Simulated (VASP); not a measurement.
# Si (a cell with a defect) in VASP: notebook

Runs on Si (a cell with a defect). Level: LDA. Tasks: single point.

Program: VASP 6.6.1. These are calculated values, not measurements. Logs are shortened: lines on timing, memory, paths and dates and some standing lists are left out, and cuts for length are marked.

**1. The cell of the first run**

The cell holds a defect, 17 atoms: a = 7.679 Å, b = 7.679 Å, c = 7.679 Å, α = 60.00°, β = 60.00°, γ = 60.00°.

**2. Single point, LDA**

File INCAR:

```
SYSTEM = Si
PREC = Accurate ; ENCUT = 520
EDIFF = 1E-7 ; ISMEAR = 0
SIGMA = 0.05 ; LREAL = Auto
LASPH = .TRUE. ; NELM = 60
ALGO = Normal ; ISIF = 2
LWAVE = .FALSE. ; LCHARG = .FALSE.
GGA = CA ; NBANDS = 48
```

File KPOINTS:

```
regular mesh
0
G
  2 2 2
  0 0 0
```

File POSCAR:

```
Si
1.0
    0.0000000000      5.4300000000      5.4300000000
    5.4300000000      0.0000000000      5.4300000000
    5.4300000000      5.4300000000      0.0000000000
Si
17
Direct
   -0.0120138122      0.0361712707     -0.0118941068
    0.1290794659      0.1267455801      0.1291949355
    0.0055366483     -0.0073729282      0.5011020258
    0.1290779926      0.1267463168      0.6153488950
    0.0072544199      0.5054196133      0.0073674954
    0.1119697053      0.6642155617      0.1120930939
    0.0072516575      0.5054201657      0.4803301105
    0.1366999079      0.6208245856      0.6214220074
    0.5009853591     -0.0073748619      0.0056536832
    0.6152298343      0.1267436464      0.1291966851
    0.5009850829     -0.0073740331      0.5011033149
    0.6318541436      0.1045701657      0.6319721915
    0.4802066298      0.5054178637      0.0073710866
    0.6213048803      0.6208240331      0.1368162983
    0.5072801105      0.4782944751      0.5073966851
    0.6213046041      0.6208239411      0.6214232044
    0.8573793738      0.4279801105      0.8575077348
```

Potentials or basis: VASP PAW LDA potentials, release 64 (Si).

On the command line:

```console
$ cat potpaw_LDA.64/Si/POTCAR > POTCAR
$ mpirun -np 1 vasp_std > vasp.out
```

OUTCAR:

```text
SYSTEM = Si
   PREC = Accurate
   ENCUT = 520
   EDIFF = 1E-7
   ISMEAR = 0
   LREAL = Auto
   LASPH = .TRUE.
   NELM = 60
   ISIF = 2
   GGA = CA

 ion  position               nearest neighbor table
   1  0.988  0.036  0.988-   6 2.33  10 2.35   2 2.35   4 2.35  17 2.46
   2  0.129  0.127  0.129-   9 2.33   3 2.33   1 2.35   5 2.38  17 2.96
   3  0.006  0.993  0.501-   8 2.33   2 2.33   4 2.33  12 2.34
   4  0.129  0.127  0.615-  11 2.33   3 2.33   1 2.35   7 2.38  17 2.96
   5  0.007  0.505  0.007-   6 2.32   2 2.38  17 2.39   8 2.42  14 2.42
   6  0.112  0.664  0.112-   5 2.32   7 2.32  13 2.32   1 2.33
   7  0.007  0.505  0.480-   6 2.32   4 2.38  17 2.39   8 2.42  16 2.42
   8  0.137  0.621  0.621-  15 2.33   3 2.33   7 2.42   5 2.42  17 2.59
   9  0.501  0.993  0.006-  14 2.33   2 2.33  10 2.33  12 2.34
  10  0.615  0.127  0.129-   9 2.33  11 2.33   1 2.35  13 2.38  17 2.96
  11  0.501  0.993  0.501-  16 2.33  10 2.33   4 2.33  12 2.34
  12  0.632  0.105  0.632-  15 2.34   9 2.34  11 2.34   3 2.34
  13  0.480  0.505  0.007-   6 2.32  10 2.38  17 2.39  16 2.42  14 2.42
  14  0.621  0.621  0.137-  15 2.33   9 2.33   5 2.42  13 2.42  17 2.59
  15  0.507  0.478  0.507-   8 2.33  14 2.33  16 2.33  12 2.34
  16  0.621  0.621  0.621-  15 2.33  11 2.33   7 2.42  13 2.42  17 2.59
  17  0.857  0.428  0.858-  13 2.39   5 2.39   7 2.39   1 2.46  14 2.59  16 2.59   8 2.59  10 2.96
                             2 2.96   4 2.96

  LATTYP: Found a face centered cubic cell.
 ALAT       =    10.8600000000

  Lattice vectors:

 A1 = (   0.0000000000,   5.4300000000,   5.4300000000)
 A2 = (   5.4300000000,   0.0000000000,   5.4300000000)
 A3 = (   5.4300000000,   5.4300000000,   0.0000000000)

Analysis of symmetry for initial positions (statically):
=====================================================================
 Subroutine PRICEL returns:
 Original cell was already a primitive cell.

 Routine SETGRP: Setting up the symmetry group for a
 face centered cubic supercell.

 Subroutine GETGRP returns: Found  6 space group operations
 (whereof  1 operations were pure point group operations)
 out of a pool of 48 trial point group operations.

The static configuration has the point symmetry C_1 .
 The point group associated with its full space group is C_3v.

Analysis of symmetry for dynamics (positions and initial velocities):
=====================================================================
 Subroutine PRICEL returns:
 Original cell was already a primitive cell.

 Routine SETGRP: Setting up the symmetry group for a
 face centered cubic supercell.

 Subroutine GETGRP returns: Found  6 space group operations
 (whereof  1 operations were pure point group operations)
 out of a pool of 48 trial point group operations.

[... 121 lines left out ...]
   NELECT =      68.0000    total number of electrons
   NUPDOWN=      -1.0000    fix difference up-down
   EMIN   =  10.00;   EMAX   =-10.00  energy-range for DOS
   EFERMI =   0.00;   METHOD = LEGACY
   ISMEAR =     0;   SIGMA  =   0.05  broadening in eV -4-tet -1-fermi 0-gaus
   EFERMI_NEDOS =   21; number of points for ismear=-14 and -15
   IALGO  =     38    algorithm
   IMIX   =      4    mixing-type and parameters
     AMIX     =   0.40;   BMIX     =  1.00
     AMIX_MAG =   1.60;   BMIX_MAG =  1.00
  volume/ion in A,a.u.               =      18.84       127.11
  Fermi-wavevector in a.u.,A,eV,Ry     =   0.976715  1.845724 12.979587  0.953973
  Thomas-Fermi vector in A             =   2.107356
   LORBIT       =      0    0 simple, 1 ext, 2 COOP (PROOUT), +10 PAW based schemes
   GGA     = CA    functional components
   LHFCALC =     F    Hartree Fock is set to
   AEXX    =    0.0000 exact exchange contribution
   IVDW    =     0    specifies the selected vdW correction
   LEPSILON=     F    determine dielectric tensor
   LRPA    =     F    only Hartree local field effects (RPA)
 non-spin polarized calculation
 Gauss-broadening in eV      SIGMA  =   0.05
  energy-cutoff  :      520.00
  volume of cell :      320.21
 maximum number of plane-waves:      8646
 NGX is ok and might be reduce to    60
   NGX = 29   NGY = 29   NGZ = 29

 number of electron      68.0000000 magnetization

 Free energy of the ion-electron system (eV)
  ---------------------------------------------------
  ext. energy  EPLUGINS =         0.00000000
  ---------------------------------------------------
  free energy    TOTEN  =       -97.44393925 eV

  energy without entropy =      -97.43373494  energy(sigma->0) =      -97.43883709

 E-fermi :   6.7656     XC(G=0):  -9.8544

 val. band max:        6.6504328306   @ k =   0.0000   0.0000   0.0000
 cond. band min:       6.7816987349   @ k =   0.5000   0.5000   0.0000
 fundamental gap:      0.1312659044
 Fermi energy:         6.7655895640

 k-point     1 :       0.0000    0.0000    0.0000
  band No.  band energies     occupation
      1      -6.3418      2.00000
      2      -3.8696      2.00000
      3      -3.6748      2.00000
      4      -3.6748      2.00000
      5      -3.5639      2.00000
      6      -2.7870      2.00000
[... 185 lines left out ...]
     45      10.0396      0.00000
     46      10.2126      0.00000
 [bands above 46 left out]

------------------------ aborting loop because EDIFF is reached ----------------------------------------

  FORCE on cell =-STRESS in cart. coord.  units (eV):
  Direction    XX          YY          ZZ          XY          YZ          ZX
  --------------------------------------------------------------------------------------
  -------------------------------------------------------------------------------------
  Total        2.9249998      2.9249998      2.9249998      0.5718836      0.5718836     -0.5718836
  in kB       14.6354791     14.6354791     14.6354791      2.8614668      2.8614668     -2.8614668
  external PRESSURE =      14.6354791 kB  Pullay stress =       0.0000000 kB

 VOLUME and BASIS-vectors are now :
 -----------------------------------------------------------------------------
  energy-cutoff  :      520.00
  volume of cell :      320.21
      direct lattice vectors                 reciprocal lattice vectors
     0.000000000  5.430000000  5.430000000    -0.092081031  0.092081031  0.092081031
     5.430000000  0.000000000  5.430000000     0.092081031 -0.092081031  0.092081031
     5.430000000  5.430000000  0.000000000     0.092081031  0.092081031 -0.092081031

 POSITION                                       TOTAL-FORCE (eV/Angst)
 -----------------------------------------------------------------------------------
      5.56182     10.73018      5.56117        -0.087942      0.087942     -0.087942
      1.38976      1.40243      1.38913        -0.002466     -0.030418     -0.002466
      8.11095      2.75105      5.42003         0.022676     -0.022676      0.025064
      4.02958      4.04224      1.38913         0.030418      0.002466     -0.002466
      2.78443      0.07940      2.78382        -0.011715     -0.094139     -0.011715
      4.21536      1.21666      4.21469        -0.056272      0.056272     -0.056272
[... 9 lines left out ...]
      6.74540      6.74801      6.74476         0.024763     -0.025732      0.024763
      6.98020      9.31184      6.97950        -0.181401      0.181401     -0.181401
 -----------------------------------------------------------------------------------
    total drift:                                0.000691      0.001929     -0.006109

  FREE ENERGIE OF THE ION-ELECTRON SYSTEM (eV)
  ---------------------------------------------------
  free  energy   TOTEN  =       -97.4439392480 eV

  energy  without entropy=      -97.4337349365  energy(sigma->0) =      -97.43883709
```

OSZICAR:

```text
N       E                     dE             d eps       ncg     rms          rms(c)
DAV:   1     0.160532502331E+03    0.16053E+03   -0.26150E+04   384   0.118E+03
DAV:   2    -0.834141185557E+02   -0.24395E+03   -0.23141E+03   464   0.171E+02
DAV:   3    -0.992710020057E+02   -0.15857E+02   -0.15416E+02   504   0.389E+01
DAV:   4    -0.996325629320E+02   -0.36156E+00   -0.35973E+00   472   0.721E+00
DAV:   5    -0.996418253604E+02   -0.92624E-02   -0.92567E-02   480   0.111E+00    0.150E+01
DAV:   6    -0.980799385116E+02    0.15619E+01   -0.11628E+00   448   0.314E+00    0.897E+00
DAV:   7    -0.974433012526E+02    0.63664E+00   -0.15316E+00   456   0.348E+00    0.966E-01
DAV:   8    -0.974452986253E+02   -0.19974E-02   -0.81846E-02   456   0.105E+00    0.486E-01
DAV:   9    -0.974439356971E+02    0.13629E-02   -0.54221E-03   464   0.251E-01    0.212E-01
DAV:  10    -0.974439197967E+02    0.15900E-04   -0.59858E-04   472   0.809E-02    0.922E-02
DAV:  11    -0.974439391901E+02   -0.19393E-04   -0.70102E-05   464   0.313E-02    0.289E-02
DAV:  12    -0.974439391889E+02    0.12215E-08   -0.53796E-06   488   0.878E-03    0.879E-03
DAV:  13    -0.974439392489E+02   -0.60013E-07   -0.14853E-06   456   0.405E-03    0.178E-03
DAV:  14    -0.974439392480E+02    0.91950E-09   -0.10433E-07   288   0.128E-03
   1 F= -.97443939E+02 E0= -.97438837E+02  d E =-.102043E-01
```

Run time: 63 s. Hardware: 1 thread of Intel Xeon 6975P-C (Granite Rapids), shared host; peak memory 0.33 GiB.

What came out:

| Item | Value |
| --- | --- |
| Free energy | -97.4439 eV |
| Pressure | 1.5 GPa |
| Largest force | 0.314 eV/Å |
| Band gap on the k mesh | zero (bands 34 and 35 overlap by 0.13 eV) |

Forces in eV/Å, atoms in the order of the input:
```
Si  -0.088  0.088 -0.088
Si  -0.002 -0.030 -0.002
Si   0.023 -0.023  0.025
Si   0.030  0.002 -0.002
Si  -0.012 -0.094 -0.012
Si  -0.056  0.056 -0.056
Si   0.094  0.012 -0.012
Si   0.025 -0.025  0.026
Si   0.025 -0.023  0.023
Si  -0.002  0.002  0.030
Si   0.023 -0.025  0.023
Si   0.041 -0.041  0.041
Si  -0.012  0.012  0.094
Si   0.026 -0.025  0.025
Si   0.043 -0.043  0.043
Si   0.025 -0.026  0.025
Si  -0.181  0.181 -0.181
```

Stress tensor (GPa, compression positive):
```
 1.46  0.29 -0.29
 0.29  1.46  0.29
-0.29  0.29  1.46
```

Levels at points of the mesh, in eV from the Fermi level:
```
           k point  band 32  band 33  band 34  band 35  band 36  band 37
(0.00, 0.00, 0.00)    -0.73    -0.73    -0.42    -0.12    -0.12     0.08
(0.50, 0.00, 0.00)    -1.36    -1.18    -0.23     0.29     0.76     0.81
(0.00, 0.50, 0.00)    -1.31    -1.31    -0.33     0.43     0.43     1.03
(0.50, 0.50, 0.00)    -1.77    -0.91     0.02     0.57     1.10     1.20
```

Caveat: the k points lie up to 0.50 Å⁻¹ apart.

**3. Single point, LDA**

File INCAR:

```
SYSTEM = Si
ALGO     = Normal         ! electronic algorithm
EDIFF    = 1E-6           ! SCF threshold, eV
ENCUT    = 520            ! plane-wave cutoff, eV
ISIF     = 2              ! what is computed and relaxed
ISMEAR   = 0              ! smearing method
LASPH    = .True.         ! aspherical terms in the spheres
LCHARG   = .False.        ! write CHGCAR
LREAL    = Auto         
LWAVE    = .False.        ! write WAVECAR
NBANDS   = 48             ! bands
NELM     = 100            ! most SCF steps
PREC     = Accurate       ! precision mode
SIGMA    = 0.05           ! smearing width, eV
```

File KPOINTS:

```
k-points
0
Gamma
  2 2 2
  0 0 0
```

File POSCAR:

```
Si
1.0
    0.0000000000      5.4300000000      5.4300000000
    5.4300000000      0.0000000000      5.4300000000
    5.4300000000      5.4300000000      0.0000000000
Si
17
Direct
   -0.0232103131      0.0696604052     -0.0230674033
    0.1316672192      0.1272622468      0.1318051565
    0.0067970534     -0.0122942910      0.5029049724
    0.1316652855      0.1272628913      0.6095798343
    0.0171533149      0.5009002762      0.0172877532
    0.1041116943      0.6876938306      0.1042529466
    0.0171529466      0.5009010129      0.4649708103
    0.1372577348      0.6156085635      0.6237225599
    0.5027651013     -0.0122964088      0.0069391344
    0.6094381215      0.1272613260      0.1318058932
    0.5027650092     -0.0122948435      0.5029047882
    0.6354753223      0.0936016575      0.6356191529
    0.4648278085      0.5008981584      0.0172931860
    0.6235829650      0.6156089319      0.1373967772
    0.5110395028      0.4669168508      0.5111779926
    0.6235840700      0.6156085635      0.6237236648
    0.8348432781      0.4954920810      0.8349898711
```

Potentials or basis: VASP PAW LDA potentials, release 64 (Si).

On the command line:

```console
$ cat potpaw_LDA.64/Si/POTCAR > POTCAR
$ mpirun -np 1 vasp_std > vasp.out
```

OUTCAR:

```text
SYSTEM = Si
   EDIFF = 1E-6
   ENCUT = 520
   ISIF = 2
   ISMEAR = 0
   LASPH = .True.
   LREAL = Auto
   NELM = 100
   PREC = Accurate

 ion  position               nearest neighbor table
   1  0.977  0.070  0.977-  10 2.34   2 2.34   4 2.34   6 2.39  17 2.67
   2  0.132  0.127  0.132-   9 2.33   3 2.33   1 2.34   5 2.35
   3  0.007  0.988  0.503-   2 2.33   4 2.33  12 2.33   8 2.33
   4  0.132  0.127  0.610-  11 2.33   3 2.33   1 2.34   7 2.35
   5  0.017  0.501  0.017-   6 2.30   2 2.35  17 2.45   8 2.47  14 2.47
   6  0.104  0.688  0.104-  13 2.30   5 2.30   7 2.30   1 2.39
   7  0.017  0.501  0.465-   6 2.30   4 2.35  17 2.45   8 2.47  16 2.47
   8  0.137  0.616  0.624-   3 2.33  15 2.35  17 2.40   7 2.47   5 2.47
   9  0.503  0.988  0.007-  10 2.33   2 2.33  12 2.33  14 2.33
  10  0.609  0.127  0.132-   9 2.33  11 2.33   1 2.34  13 2.35
  11  0.503  0.988  0.503-  10 2.33   4 2.33  12 2.33  16 2.33
  12  0.635  0.094  0.636-   9 2.33  11 2.33   3 2.33  15 2.34
  13  0.465  0.501  0.017-   6 2.30  10 2.35  17 2.45  14 2.47  16 2.47
  14  0.624  0.616  0.137-   9 2.33  15 2.35  17 2.40  13 2.47   5 2.47
  15  0.511  0.467  0.511-  12 2.34  14 2.35   8 2.35  16 2.35
  16  0.624  0.616  0.624-  11 2.33  15 2.35  17 2.40   7 2.47  13 2.47
[... 206 lines left out ...]
      1      -6.2796      2.00000
      2      -3.9222      2.00000
      3      -3.6529      2.00000
      4      -3.6528      2.00000
      5      -3.4321      2.00000
      6      -2.7324      2.00000
[... 185 lines left out ...]
     45      10.1666      0.00000
     46      10.3117      0.00000
 [bands above 46 left out]

------------------------ aborting loop because EDIFF is reached ----------------------------------------

  FORCE on cell =-STRESS in cart. coord.  units (eV):
  Direction    XX          YY          ZZ          XY          YZ          ZX
  --------------------------------------------------------------------------------------
  -------------------------------------------------------------------------------------
  Total        1.8382496      1.8382496      1.8382496      1.0648563      1.0648563     -1.0648563
  in kB        9.1978342      9.1978342      9.1978342      5.3280966      5.3280966     -5.3280966
  external PRESSURE =       9.1978342 kB  Pullay stress =       0.0000000 kB

 VOLUME and BASIS-vectors are now :
 -----------------------------------------------------------------------------
  energy-cutoff  :      520.00
  volume of cell :      320.21
      direct lattice vectors                 reciprocal lattice vectors
     0.000000000  5.430000000  5.430000000    -0.092081031  0.092081031  0.092081031
     5.430000000  0.000000000  5.430000000     0.092081031 -0.092081031  0.092081031
     5.430000000  5.430000000  0.000000000     0.092081031  0.092081031 -0.092081031

 POSITION                                       TOTAL-FORCE (eV/Angst)
 -----------------------------------------------------------------------------------
      5.68300     10.60871      5.68222         0.012704     -0.012704      0.012704
      1.40674      1.43066      1.40599        -0.000197      0.009919     -0.000197
      8.09402      2.76768      5.40015         0.004111     -0.004111     -0.006497
      4.00106      4.02496      1.40598        -0.009919      0.000197     -0.000197
      2.81376      0.18701      2.81303         0.010738      0.009694      0.010738
      4.30027      1.13142      4.29950         0.009932     -0.009932      0.009932
[... 9 lines left out ...]
      6.72957      6.77288      6.72882         0.004045      0.010897      0.004045
      7.22452      9.06719      7.22372        -0.039365      0.039365     -0.039365
 -----------------------------------------------------------------------------------
    total drift:                                0.009702      0.002313     -0.004309

  FREE ENERGIE OF THE ION-ELECTRON SYSTEM (eV)
  ---------------------------------------------------
  free  energy   TOTEN  =       -97.2693856447 eV

  energy  without entropy=      -97.2536566832  energy(sigma->0) =      -97.26152116
```

Run time: 67 s. Hardware: 1 thread of Intel Xeon 6975P-C (Granite Rapids), shared host; peak memory 0.34 GiB.

What came out:

```yaml
Free_energy: -97.2694 eV
Pressure: 0.9 GPa
Largest_force: 0.068 eV/Å
Band_gap_on_the_k_mesh: zero (bands 34 and 35 overlap by 0.03 eV)
```

Forces in eV/Å, atoms in the order of the input:
```
Si   0.013 -0.013  0.013
Si   0.000  0.010  0.000
Si   0.004 -0.004 -0.006
Si  -0.010  0.000  0.000
Si   0.011  0.010  0.011
Si   0.010 -0.010  0.010
Si  -0.010 -0.011  0.011
Si   0.004 -0.004 -0.011
Si  -0.006 -0.004  0.004
Si   0.000  0.000 -0.010
Si   0.004  0.006  0.004
Si   0.012 -0.012  0.012
Si   0.011 -0.011 -0.010
Si  -0.011 -0.004  0.004
Si   0.005 -0.005  0.005
Si   0.004  0.011  0.004
Si  -0.039  0.039 -0.039
```

Stress tensor (GPa, compression positive):
```
 0.92  0.53 -0.53
 0.53  0.92  0.53
-0.53  0.53  0.92
```

Caveat: the k points lie up to 0.50 Å⁻¹ apart.

(Continued in part 2 of 3.)
